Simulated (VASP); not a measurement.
Level of theory: PBE GGA with D4 dispersion, VASP's PBE PAW potentials (set 64) (plane waves; VASP).

VASP ran on this input.

File POSCAR:
```
Ir
1
    0.0000000000     1.9196362186     1.9196362186
    1.9196362186    -0.0000000000     1.9196362186
    1.9196362186     1.9196362186    -0.0000000000
Ir
1
Direct
  0.0000000000   0.0000000000   0.0000000000
```

### KPOINTS
```
k-points along high-symmetry lines
15
Line-mode
Reciprocal
  0.000000   0.000000   0.000000 ! GAMMA
  0.500000   0.000000   0.500000 ! X

  0.500000   0.000000   0.500000 ! X
  0.625000   0.250000   0.625000 ! U

  0.375000   0.375000   0.750000 ! K
  0.000000   0.000000   0.000000 ! GAMMA

  0.000000   0.000000   0.000000 ! GAMMA
  0.500000   0.500000   0.500000 ! L

  0.500000   0.500000   0.500000 ! L
  0.500000   0.250000   0.750000 ! W

  0.500000   0.250000   0.750000 ! W
  0.500000   0.000000   0.500000 ! X
```

### INCAR
```
ALGO = Normal
EDIFF = 1E-7
ENCUT = 520
GGA = PE
ICHARG = 11
ISMEAR = 0
IVDW = 13
LASPH = .True.
LCHARG = .False.
LMAXMIX = 6
LORBIT = 11
LREAL = .False.
LWAVE = .False.
NELM = 100
PREC = Accurate
SIGMA = 0.05
SYSTEM = Ir
```

POTCAR, in this order: Ir (PBE.64 set). Program: vasp_std. Read from the step before: CHGCAR.

The run wrote:

File OSZICAR:
```
       N       E                     dE             d eps       ncg     rms          rms(c)
DAV:   1     0.465026682093E+02    0.46503E+02   -0.44447E+03  1448   0.102E+03
DAV:   2    -0.812961936436E+01   -0.54632E+02   -0.52166E+02  1464   0.217E+02
DAV:   3    -0.875799587411E+01   -0.62838E+00   -0.62727E+00  1992   0.309E+01
DAV:   4    -0.876248907870E+01   -0.44932E-02   -0.44921E-02  1944   0.198E+00
DAV:   5    -0.876254333102E+01   -0.54252E-04   -0.54252E-04  2048   0.136E-01
DAV:   6    -0.876254374087E+01   -0.40985E-06   -0.41036E-06  1984   0.771E-03
DAV:   7    -0.876254375492E+01   -0.14046E-07   -0.12355E-07  2032   0.808E-04
   1 F= -.96861663E+01 E0= -.96852803E+01  d E =-.177199E-02
```

OUTCAR:
```
 val. band max:       10.8580161204   @ k =   0.5268   0.0536   0.5268

 cond. band min:      10.8947962443   @ k =   0.3929   0.0000   0.3929



 k-point     1 :       0.0000    0.0000    0.0000
  band No.  band energies     occupation
      1      -0.7134      2.00000
      2       6.5182      2.00000
      3       6.5182      2.00000
      4       6.5182      2.00000
      5       9.2071      2.00000
      6       9.2071      2.00000
      7      24.7309      0.00000
      8      30.3182      0.00000

 k-point     2 :       0.0357    0.0000    0.0357
  band No.  band energies     occupation
      1      -0.6372      2.00000
      2       6.4589      2.00000
      3       6.5610      2.00000
      4       6.5610      2.00000
      5       9.1390      2.00000
      6       9.2295      2.00000
      7      24.8643      0.00000
      8      30.0458      0.00000

 k-point     3 :       0.0714    0.0000    0.0714
  band No.  band energies     occupation
      1      -0.4112      2.00000
      2       6.2880      2.00000
      3       6.6889      2.00000
      4       6.6889      2.00000
      5       8.9423      2.00000
      6       9.2963      2.00000
      7      25.2559      0.00000
      8      29.4818      0.00000

 k-point     4 :       0.1071    0.0000    0.1071
  band No.  band energies     occupation
      1      -0.0440      2.00000
      2       6.0239      2.00000
      3       6.9010      2.00000
      4       6.9010      2.00000
      5       8.6384      2.00000
      6       9.4052      2.00000
      7      25.8825      0.00000
      8      28.9400      0.00000

 k-point     5 :       0.1429    0.0000    0.1429
  band No.  band energies     occupation
      1       0.4481      2.00000
      2       5.6918      2.00000
      3       7.1948      2.00000
      4       7.1948      2.00000
      5       8.2636      2.00000
      6       9.5525      2.00000
      7      26.7101      0.00000
      8      28.5483      0.00000
...
```

The density is held fixed in this step, so its total energy and stress have no physical meaning. Unless said otherwise, spin-orbit coupling is left out, though it shifts the bands of the heavy elements here.

The compound is Ir in the fcc structure. It was relaxed first. It is a metal: the "val. band max" and "cond. band min" above are only the sampled levels on either side of this run's Fermi level, and the space between them comes from the finite set of k-points, not from a band gap. That Fermi level and the occupations come from filling the k-points of the path alone; the metal's own Fermi level has to be taken from the self-consistent run on a full mesh.
